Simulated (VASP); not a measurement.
Method: LDA (Ceperley-Alder, Perdew-Zunger), VASP's LDA PAW potentials (set 64) (plane waves; VASP 6.6.1).

A VASP calculation is set up with these files.

KPOINTS:
```
Regular mesh
0
G
9 9 6
0 0 0
```

**POSCAR**
```
MnSb
1
    1.9008752790    -3.2924126364     0.0000000000
    1.9008752790     3.2924126364     0.0000000000
    0.0000000000    -0.0000000000     5.1393037610
Mn Sb
2 2
Direct
  0.0000000000   1.0000000000   0.5000000000
  0.0000000000   1.0000000000   1.0000000000
  0.3333330000   0.6666670000   0.2500000000
  0.6666670000   0.3333330000   0.7500000000
```

### INCAR
```
LWAVE = F
ALGO = Normal   ! blocked Davidson
PREC = Accurate
MAGMOM = 2*2.1 2*-0.1
LCHARG = F
LREAL = F
NELM = 100   ! most electronic steps
LORBIT = 10
EDIFF = 1E-6   ! SCF stop (eV)
ENCUT = 500   ! plane-wave cut-off (eV)
NSW = 40   ! most ionic steps
ISPIN = 2   ! spin-polarised
LMAXMIX = 4   ! l cut-off of mixed one-centre charges
PSTRESS = 100
ISIF = 3   ! ions, shape and volume
EDIFFG = -0.02   ! ionic stop
IBRION = 2   ! conjugate gradients
LASPH = T   ! aspherical one-centre terms
SIGMA = 0.1   ! width (eV)
ISMEAR = 1
SYSTEM = MnSb
```

POTCAR, in this order: Mn_pv Sb (LDA.64 set). Program: vasp_std.

Unless said otherwise, spin-orbit coupling is left out, though it shifts the bands of the heavy elements here.

Problem. Estimate the energy per atom (σ→0), cell moment, band gap (on the k-mesh).

Solution. 
```
Property                                                     Value
------------------------  ----------------------------------------
energy per atom (σ→0)                               -7.327 eV/atom
cell moment                                                3.32 μB
band gap (on the k-mesh)  none (metal, semimetal or under 0.01 eV)
```

**OSZICAR**
```
...
DAV:  10    -0.293082082258E+02   -0.17552E-02   -0.37263E-03  4824   0.554E-01    0.571E-01
DAV:  11    -0.293095610771E+02   -0.13529E-02   -0.34163E-03  5288   0.515E-01    0.220E-01
DAV:  12    -0.293095092453E+02    0.51832E-04   -0.35723E-04  4960   0.158E-01    0.138E-01
DAV:  13    -0.293094838417E+02    0.25404E-04   -0.21774E-05  5312   0.386E-02    0.793E-02
DAV:  14    -0.293094716105E+02    0.12231E-04   -0.18690E-05  4960   0.392E-02    0.430E-02
DAV:  15    -0.293094758179E+02   -0.42074E-05   -0.51210E-06  4432   0.231E-02    0.132E-02
DAV:  16    -0.293094760870E+02   -0.26913E-06   -0.71188E-07  2400   0.766E-03
   1 F= -.25294420E+02 E0= -.25294053E+02  d E =-.252944E+02  mag=     3.3221
```

The compound is MnSb in the NiAs type structure. It was relaxed first under an external pressure of 10 GPa. With PSTRESS set, F and E0 in the last line of OSZICAR include the pV term, which the energy in the table leaves out. The state is ferromagnetic with a low moment on Mn, and a start from larger moments could end in another one.
